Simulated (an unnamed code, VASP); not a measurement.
# B2O3 (borate glass) in two plane-wave programs, part 2 of 2

One calculation is typed for both programs; each brings its own data sets. How far apart do they land? Of the first pair: The structure shown is the start of the unnamed-code relaxation below; VASP solves that cell, so the two are compared at the walk's first step.

VASP 6.6.1 and the unnamed code.

So far: Starting point; the unnamed code: relaxation, PBE.

## 3. VASP: single point, PBE, start cell, pair 1

Level of this step: PBE; plane waves and PAW (B, O) (VASP).

The same cell, functional, mesh and smearing now go to VASP, with its own data sets.

Lines of VASP's logs that name or quote its potential files are left out.

INCAR

```
SYSTEM = B2O3
PREC = Accurate
ENCUT = 520
EDIFF = 1E-06
NELM = 120
ISMEAR = -1
SIGMA = 0.05
LREAL = .FALSE.
ALGO = Normal
GGA = PE
NBANDS = 80
LORBIT = 11
LWAVE = .FALSE.
LCHARG = .FALSE.
ISIF = 2
LASPH = .TRUE.
GGA_COMPAT = .FALSE.
EFERMI = MIDGAP
KPAR = 4
```

POSCAR

```
B2O3
1.0
    6.6569000000      0.0000000000      0.0000000000
    0.0000000000      6.6569000000      0.0000000000
    0.0000000000      0.0000000000      6.6569000000
B O
10 15
Direct
    0.6726620499      0.4440149319      0.0213730115
    0.8220339798      0.9248480524      0.5415190254
    0.2310390722      0.9738289594      0.4432759993
    0.3949640223      0.3525100272      0.5498209377
    0.5416770569      0.7511919963      0.2806280701
    0.5626650543      0.0876529616      0.8375629798
    0.1841409665      0.9371599393      0.9465270621
    0.9708859980      0.2445109586      0.1548620229
    0.8119150055      0.3964950653      0.5034939687
    0.1006860551      0.5915340474      0.7266969610
    0.2745139630      0.4927170304      0.6525529901
    0.0739590500      0.0799740119      0.0658569304
    0.0339539425      0.9295009689      0.5119150055
    0.9114550316      0.2759170184      0.3582709670
    0.3518529646      0.8350469438      0.3337619613
    0.9218890174      0.5224119335      0.6330080067
    0.5998889874      0.3914990461      0.5107799426
    0.1115170725      0.7529940363      0.8658289895
    0.5757460680      0.2833979780      0.9211619523
    0.7135319743      0.0122139434      0.7058779612
    0.3162460004      0.1632349893      0.4923719749
    0.7040840331      0.8317730475      0.3913569379
    0.8808230558      0.3981369707      0.0385949917
    0.5822029774      0.6007859514      0.1337280115
    0.3837980141      0.9857269900      0.8880620108
```

KPOINTS

```
Automatic mesh
0
Gamma
2 2 2
0 0 0
```

PAW data sets: B and O (PBE family, release 64).

Command:

```console
> mpirun -np 4 vasp_std
```

Numbers of over 12 decimals in the logs are rounded to 6 here.

The log of the run:

```text
[banner, memory and clock lines left out]
running    4 mpi-ranks, on    1 nodes
 distrk:  each k-point on    1 cores,    4 groups
 distr:  one band on    1 cores,    1 groups

 POSCAR found type information on POSCAR B O
 POSCAR found :  2 types and      25 ions
|                                                                             |
|               ----> ADVICE to this user running VASP <----                  |
|                                                                             |
|     You have a (more or less) 'large supercell' and for larger cells it     |
|     might be more efficient to use real-space projection operators.         |
|     Therefore, try LREAL= Auto in the INCAR file.                           |
|     Mind: For very accurate calculation, you might also keep the            |
|     reciprocal projection scheme (i.e. LREAL=.FALSE.).                      |
|                                                                             |

 LDA part: xc-table for (Slater+PW92), standard interpolation
 POSCAR, INCAR and KPOINTS ok, starting setup
 FFT: planning ... GRIDC
 FFT: planning ... GRID_SOFT
 FFT: planning ... GRID
 WAVECAR not read
 entering main loop
       N       E                     dE             d eps       ncg     rms          rms(c)
DAV:   1     0.741064818722E+03    0.74106E+03   -0.63405E+04  1280   0.139E+03
DAV:   2    -0.150932782589E+03   -0.89200E+03   -0.86526E+03  1592   0.331E+02
DAV:   3    -0.211422829909E+03   -0.60490E+02   -0.60041E+02  1480   0.898E+01
DAV:   4    -0.212351329297E+03   -0.92850E+00   -0.92646E+00  1544   0.119E+01
DAV:   5    -0.212367977238E+03   -0.16648E-01   -0.16640E-01  1536   0.153E+00    0.274E+01
DAV:   6    -0.194653039431E+03    0.17715E+02   -0.69570E+01  1408   0.292E+01    0.945E+00
DAV:   7    -0.194448031765E+03    0.20501E+00   -0.13247E+00  1488   0.446E+00    0.574E+00
DAV:   8    -0.194351072093E+03    0.96960E-01   -0.49940E-01  1544   0.292E+00    0.567E-01
DAV:   9    -0.194352151496E+03   -0.10794E-02   -0.29165E-02  1480   0.716E-01    0.292E-01
DAV:  10    -0.194356460860E+03   -0.43094E-02   -0.12363E-02  1480   0.475E-01    0.159E-01
DAV:  11    -0.194356584734E+03   -0.12387E-03   -0.10592E-03  1520   0.175E-01    0.809E-02
DAV:  12    -0.194356768373E+03   -0.18364E-03   -0.79734E-04  1408   0.148E-01    0.248E-02
DAV:  13    -0.194356788757E+03   -0.20383E-04   -0.77876E-05  1552   0.435E-02    0.133E-02
DAV:  14    -0.194356800527E+03   -0.11770E-04   -0.39900E-05  1408   0.274E-02    0.795E-03
DAV:  15    -0.194356800400E+03    0.12625E-06   -0.50925E-06  1480   0.133E-02
   1 F= -.19435680E+03 E0= -.19435680E+03  d E =-.139168E-17
```

From OUTCAR (step 3):

```text
ion  position               nearest neighbor table
   1  0.673  0.444  0.021-  19 1.42  24 1.42  23 1.42
   2  0.822  0.925  0.542-  22 1.41  13 1.42  20 1.43
   3  0.231  0.974  0.443-  13 1.42  21 1.42  15 1.43
   4  0.395  0.353  0.550-  11 1.41  17 1.41  21 1.42
   5  0.542  0.751  0.281-  22 1.41  24 1.43  15 1.43
   6  0.563  0.088  0.838-  25 1.41  19 1.42  20 1.42
   7  0.184  0.937  0.947-  25 1.42  18 1.42  12 1.44
   8  0.971  0.245  0.155-  23 1.42  12 1.42  14 1.43
   9  0.812  0.396  0.503-  16 1.41  17 1.41  14 1.42
  10  0.101  0.592  0.727-  11 1.42  16 1.42  18 1.42
  11  0.275  0.493  0.653-   4 1.41  10 1.42
  12  0.074  0.080  0.066-   8 1.42   7 1.44
  13  0.034  0.930  0.512-   3 1.42   2 1.42
  14  0.911  0.276  0.358-   9 1.42   8 1.43
  15  0.352  0.835  0.334-   3 1.43   5 1.43
  16  0.922  0.522  0.633-   9 1.41  10 1.42
  17  0.600  0.391  0.511-   9 1.41   4 1.41
  18  0.112  0.753  0.866-  10 1.42   7 1.42
  19  0.576  0.283  0.921-   1 1.42   6 1.42
  20  0.714  0.012  0.706-   6 1.42   2 1.43
  21  0.316  0.163  0.492-   4 1.42   3 1.42
  22  0.704  0.832  0.391-   2 1.41   5 1.41
  23  0.881  0.398  0.039-   8 1.42   1 1.42
  24  0.582  0.601  0.134-   1 1.42   5 1.43
  25  0.384  0.986  0.888-   6 1.41   7 1.42

  LATTYP: Found a simple cubic cell.
 ALAT       =     6.6569000000

 Subroutine GETGRP returns: Found  1 space group operations
 (whereof  1 operations were pure point group operations)

The static configuration has the point symmetry C_1 .

 Found      8 irreducible k-points:

   k-points           NKPTS =      8   k-points in BZ     NKDIM =      8   number of bands    NBANDS=     80

   dimension x,y,z NGX =    50 NGY =   50 NGZ =   50
   dimension x,y,z NGXF=   100 NGYF=  100 NGZF=  100

   ENCUT  =  520.0 eV  38.22 Ry    6.18 a.u.  12.38 12.38 12.38*2*pi/ulx,y,z

   NELECT =     120.0000    total number of electrons

 k-points in reciprocal lattice and weights: Automatic mesh
   0.00000000  0.00000000  0.00000000       0.125
   0.50000000  0.00000000  0.00000000       0.125
   0.00000000  0.50000000  0.00000000       0.125
   0.00000000  0.00000000  0.50000000       0.125
   0.50000000  0.50000000  0.00000000       0.125
   0.00000000  0.50000000  0.50000000       0.125
   0.50000000  0.00000000  0.50000000       0.125
   0.50000000  0.50000000  0.50000000       0.125

 average (electrostatic) potential at core
       1 -33.6095       2 -33.7409       3 -33.7333       4 -33.5479       5 -33.7366
       6 -33.6689       7 -33.9391       8 -33.6138       9 -33.5528      10 -33.6325
      11 -74.8503      12 -75.5038      13 -75.0924      14 -75.0667      15 -75.1333
      16 -74.9874      17 -75.0329      18 -75.0806      19 -75.0064      20 -75.1266
      21 -74.8810      22 -74.7714      23 -74.5930      24 -75.2766      25 -74.9650

 E-fermi :   1.6221

 k-point     1 :       0.0000    0.0000    0.0000
  band No.  band energies     occupation
    ...
     56      -1.3034      2.00000
     57      -1.2305      2.00000
     58      -1.0166      2.00000
     59      -0.8226      2.00000
     60      -0.5812      2.00000
     61       4.1519      0.00000
     62       4.5519      0.00000
     63       4.6902      0.00000
     64       4.9337      0.00000
     65       5.3581      0.00000
    ...

 k-point     2 :       0.5000    0.0000    0.0000
  band No.  band energies     occupation
    ...
     56      -1.2944      2.00000
     57      -1.2300      2.00000
     58      -0.8608      2.00000
     59      -0.6408      2.00000
     60      -0.4970      2.00000
     61       3.7675      0.00000
     62       4.1421      0.00000
     63       5.0364      0.00000
     64       5.3235      0.00000
     65       5.3911      0.00000
    ...

 k-point     3 :       0.0000    0.5000    0.0000
  band No.  band energies     occupation
    ...
     56      -1.2871      2.00000
     57      -1.1801      2.00000
     58      -0.9651      2.00000
     59      -0.8297      2.00000
     60      -0.6638      2.00000
     61       4.0227      0.00000
     62       4.5980      0.00000
     63       4.9091      0.00000
     64       5.2270      0.00000
     65       5.4976      0.00000
    ...

  Total      -37.0433666    -31.4541797    -19.6177495      4.2806155    -29.1096036     14.1740754
  in kB     -201.1893245   -170.8334247   -106.5475993     23.2488087   -158.0996013     76.9820059
  external PRESSURE =    -159.5234495 kB  Pullay stress =       0.0000000 kB

  energy-cutoff  :      520.00
  volume of cell :      295.00
      direct lattice vectors                 reciprocal lattice vectors
     6.656900000  0.000000000  0.000000000     0.150220072  0.000000000  0.000000000
     0.000000000  6.656900000  0.000000000     0.000000000  0.150220072  0.000000000
     0.000000000  0.000000000  6.656900000     0.000000000  0.000000000  0.150220072

 POSITION                                       TOTAL-FORCE (eV/Angst)
 -----------------------------------------------------------------------------------
      4.47784      2.95576      0.14228         0.787753     -1.467953      1.165189
      5.47220      6.15662      3.60484        -1.002314     -0.025320     -0.742397
      1.53800      6.48268      2.95084         0.388968      0.730602      0.344179
      2.62924      2.34662      3.66010        -0.392221     -0.472226      0.353392
      3.60589      5.00061      1.86811         0.858295      0.853495      1.135189
      3.74560      0.58350      5.57557        -0.262425      0.349211     -0.047861
      1.22581      6.23858      6.30094         0.831831      0.300869     -0.796840
      6.46309      1.62769      1.03090        -1.621526      0.671897     -0.269896
      5.40484      2.63943      3.35171         0.207707      0.101238     -0.413932
      0.67026      3.93778      4.83755         0.679003     -0.594725     -1.181838
      1.82741      3.27997      4.34398         0.650532      0.205604      0.151439
      0.49234      0.53238      0.43840        -0.133550     -0.050178      0.355168
      0.22603      6.18759      3.40777         0.057757     -0.069085     -0.103408
      6.06746      1.83675      2.38497         0.411533     -0.316939      0.033367
      2.34225      5.55882      2.22182        -0.526271     -0.641461     -0.417425
      6.13692      3.47764      4.21387        -0.716073      0.245824      0.421475
      3.99340      2.60617      3.40021         0.002557      0.178786      0.169212
      0.74236      5.01261      5.76374        -0.502206      0.036719      0.255790
      3.83268      1.88655      6.13208        -0.541715      0.463409      0.215651
      4.74991      0.08131      4.69896         0.277218      0.000424      0.429242
      2.10522      1.08664      3.27767         0.009840      0.009827     -0.163632
      4.68702      5.53703      2.60522         0.533866     -0.218924     -0.264934
      5.86355      2.65036      0.25692         0.334302     -0.110899     -0.072378
      3.87567      3.99937      0.89021        -0.614812      0.097487     -0.485820
      2.55491      6.56189      5.91174         0.281950     -0.277683     -0.068929
 -----------------------------------------------------------------------------------
    total drift:                                0.004485      0.003182      0.001583

  FREE ENERGIE OF THE ION-ELECTRON SYSTEM (eV)
  ---------------------------------------------------
  free  energy   TOTEN  =      -194.3568004005 eV

  energy  without entropy=     -194.3568004005  energy(sigma->0) =     -194.35680040

 total charge
# of ion       s       p       d       tot
------------------------------------------
    1        0.652   1.248   0.000   1.900
    2        0.637   1.220   0.000   1.856
    3        0.642   1.230   0.000   1.872
    4        0.650   1.260   0.000   1.910
    5        0.642   1.234   0.000   1.876
    6        0.648   1.248   0.000   1.895
    7        0.632   1.209   0.000   1.841
    8        0.650   1.255   0.000   1.906
    9        0.653   1.261   0.000   1.915
   10        0.645   1.234   0.000   1.879
   11        1.531   3.674   0.000   5.205
   12        1.522   3.649   0.000   5.171
   13        1.527   3.673   0.000   5.200
   14        1.535   3.662   0.000   5.197
   15        1.530   3.656   0.000   5.186
   16        1.533   3.675   0.000   5.208
   17        1.528   3.687   0.000   5.215
   18        1.525   3.665   0.000   5.190
   19        1.534   3.668   0.000   5.203
   20        1.525   3.656   0.000   5.181
   21        1.528   3.679   0.000   5.206
   22        1.531   3.680   0.000   5.211
   23        1.544   3.663   0.000   5.206
   24        1.522   3.665   0.000   5.187
   25        1.529   3.677   0.000   5.207
--------------------------------------------------
tot         29.396  67.428   0.000  96.824

[... 3 further parts left out ...]
```

The run ends at a pressure of -15.95 GPa, with forces up to 2.0 eV/Å.

## 4. Differences

Known differences besides the potentials themselves: the cutoff is 420 eV in the unnamed code and 520 eV in VASP. Total energies have different zeros and are not compared.

Forces on 7 of the 25 atoms, those with the largest forces and the largest differences (eV/Å; atoms numbered as in POSCAR):

```tsv
atom	unnamed code x, y, z	VASP x, y, z
B1	0.843, -1.530, 1.194	0.788, -1.468, 1.165
B2	-1.030, -0.020, -0.755	-1.002, -0.025, -0.742
B5	0.868, 0.878, 1.169	0.858, 0.853, 1.135
B7	0.849, 0.319, -0.820	0.832, 0.301, -0.797
B8	-1.687, 0.719, -0.275	-1.622, 0.672, -0.270
B10	0.690, -0.616, -1.221	0.679, -0.595, -1.182
O15	-0.534, -0.647, -0.421	-0.526, -0.641, -0.417
```

The forces differ by 18 meV/Å r.m.s., which is 3.3 % of the r.m.s. force of 0.542 eV/Å (both taken over all components).

## 5. The unnamed code: relaxation, PBE

This run makes the geometry at which the two programs are then compared. The cell compared in this pair holds 340.04 Å³, against 295.00 Å³ for the pair before.

The structure compared here is the end of the unnamed-code relaxation.

This is the run of step 2 again, met here at its other cell.

## 6. VASP: single point, PBE, relaxed cell, pair 2

The same cell, functional, mesh and smearing now go to VASP, with its own data sets.

INCAR: that of step 3 with these lines changed.

```diff
@@ -2,3 +2,3 @@
 PREC = Accurate
-ENCUT = 520
+ENCUT = 600
 EDIFF = 1E-06
```

POSCAR

```
B2O3
1.0
    5.9716519534     -0.1048836680      0.8607002231
   -0.1048836680      7.4603419138     -1.8982730040
    0.8607002231     -1.8982730040      8.2341564122
B O
10 15
Direct
    0.6309960067      0.3834571563      0.0722267523
    0.8726261444      0.8820231175      0.5114469591
    0.2772510172      0.9949408466      0.4524684896
    0.3605426144      0.3515197511      0.5659217166
    0.5985312529      0.7386881714      0.3148142125
    0.5610171836      0.0831164375      0.7973024653
    0.1810118803      0.9664236567      0.8925031193
    0.9573761903      0.2602711586      0.1716446378
    0.7979225401      0.4141686141      0.5119193215
    0.0483288285      0.6298888251      0.7163845002
    0.2607034650      0.5371344357      0.6531451417
    0.1284748174      0.1187153057      0.0644762975
    0.1055965224      0.8680162839      0.4471868085
    0.9606643474      0.3591665315      0.3524072389
    0.4969504607      0.9195783488      0.3703168392
    0.8485944930      0.5474318111      0.6722370673
    0.5927079123      0.3262140081      0.5083814796
    0.0262149144      0.8242997715      0.8430675649
    0.5221004409      0.2694850234      0.9376132143
    0.7720200888      0.0317560410      0.6769504870
    0.2253356457      0.1935281660      0.5375291157
    0.7617413496      0.7308974424      0.3985551813
    0.8055499312      0.2998100698      0.0950449257
    0.5475941299      0.5753293436      0.1728643227
    0.3882788227      0.9532176826      0.7724811414
```

KPOINTS is that of step 3.

Command:

```console
> mpirun -np 4 vasp_std
```

The log of the run:

```text
[banner, memory and clock lines left out]
running    4 mpi-ranks, on    1 nodes
[...]
[... a notice as in an earlier step ...]

 LDA part: xc-table for (Slater+PW92), standard interpolation
 POSCAR, INCAR and KPOINTS ok, starting setup
[...]
entering main loop
       N       E                     dE             d eps       ncg     rms          rms(c)
DAV:   1     0.885891674071E+03    0.88589E+03   -0.67038E+04  1288   0.152E+03
DAV:   2    -0.140635237233E+03   -0.10265E+04   -0.99794E+03  1608   0.352E+02
DAV:   3    -0.218707153021E+03   -0.78072E+02   -0.77566E+02  1480   0.101E+02
DAV:   4    -0.219949155459E+03   -0.12420E+01   -0.12400E+01  1536   0.138E+01
[...]
DAV:  14    -0.200542545103E+03    0.11223E-04   -0.24178E-05  1576   0.320E-02    0.697E-03
DAV:  15    -0.200542545327E+03   -0.22364E-06   -0.14109E-05  1440   0.187E-02    0.506E-03
DAV:  16    -0.200542545085E+03    0.24202E-06   -0.17745E-06  1008   0.839E-03
   1 F= -.20054255E+03 E0= -.20054255E+03  d E =0.000000E+00
```

Parts of OUTCAR (step 6):

```text
  Total        0.0909400      0.2691183      0.3739464      0.1032042      0.0565977     -0.0367135
  in kB        0.4284809      1.2680008      1.7619182      0.4862657      0.2666704     -0.1729825
  external PRESSURE =       1.1528000 kB  Pullay stress =       0.0000000 kB

 POSITION                                       TOTAL-FORCE (eV/Angst)
 -----------------------------------------------------------------------------------
      3.79004      2.65743      0.40992        -0.019387      0.015003     -0.013467
      5.55871      5.51780      3.28808         0.046296     -0.024451      0.012466
      1.94073      6.53461      2.07566        -0.005178     -0.005635     -0.006579
      2.60326      1.51037      4.30293         0.019568      0.012657     -0.005359
      3.76770      4.85049      1.70515        -0.022835     -0.012187     -0.035345
      4.02772     -0.95226      6.89020         0.010721      0.029000     -0.003656
      1.74776      5.49665      5.67027        -0.013796     -0.014583      0.019664
      5.83755      1.51547      1.74330         0.035417      0.008051     -0.009494
      5.16209      2.03439      4.11579        -0.016184     -0.018181      0.020803
      0.83913      3.33422      4.74472        -0.023030      0.022555      0.030308
      2.06266      2.74002      4.58286        -0.003194     -0.017638     -0.004100
      0.81025      0.74979      0.41613         0.000847     -0.004292     -0.018260
      0.92444      5.61574      2.12536         0.009636      0.013910      0.003164
      6.00240      1.90978      3.04682        -0.012376      0.005143     -0.003522
[...]
-----------------------------------------------------------------------------------
    total drift:                                0.001184      0.000147      0.000987

  FREE ENERGIE OF THE ION-ELECTRON SYSTEM (eV)
  ---------------------------------------------------
  free  energy   TOTEN  =      -200.5425450849 eV

  energy  without entropy=     -200.5425450849  energy(sigma->0) =     -200.54254508

[... 1 part as in an earlier step ...]

[... 2 further parts left out ...]
[key lines of the parts left out:]
E-fermi :   0.7082
```

The run ends at a pressure of 0.12 GPa, with forces up to 0.054 eV/Å.

## 7. Side by side

What differs besides the data sets and the points named for the pairs above, as far as they apply: the cutoff is 420 eV in the unnamed code and 600 eV in VASP; the unnamed code's pressure holds a Pulay correction, VASP's none. Total energies have different zeros and are not compared.

Compared:

```tsv
quantity	unnamed code	VASP	difference
pressure (GPa)	0.11	0.12	0.00
gap on the k mesh (eV)	5.848	5.829	+0.019
```

The largest component of a force difference here is 45 meV/Å. A gap on the mesh is an upper bound, since the band edges may lie between its points.

## 8. Summary of results

| Item | Value |
| --- | --- |
| r.m.s. force difference (single point, PBE, start cell, pair 1) | 3.3 % of the r.m.s. force |
| r.m.s. force difference (single point, PBE, relaxed cell, pair 2) | 14 meV/Å |

What this shows: The r.m.s. force difference is 14 meV/Å (single point, PBE, relaxed cell, pair 2), beyond the 12 meV/Å picked in this series as the mark of a large difference. What causes the difference of the single point, PBE, start cell, pair 1 pair stays open here. What causes the difference of the single point, PBE, relaxed cell, pair 2 pair stays open here. How closely two codes agree says nothing of how well the functional describes the real material.

[Lines on the potential files, build, host, timing and source positions are cut from VASP's logs without a mark.]

[Logs are printed without paths, hosts, clocks, repeated set-up lines and the standing remarks that a program may print on its own settings, such as how far it seeks lower states.]

[Hosts, paths, dates, database ids (printed as entryN), source tags and the programs' standing remarks are cut or masked in the printed files.]

[VASP runs that did not converge can be left out without a line of their own.]
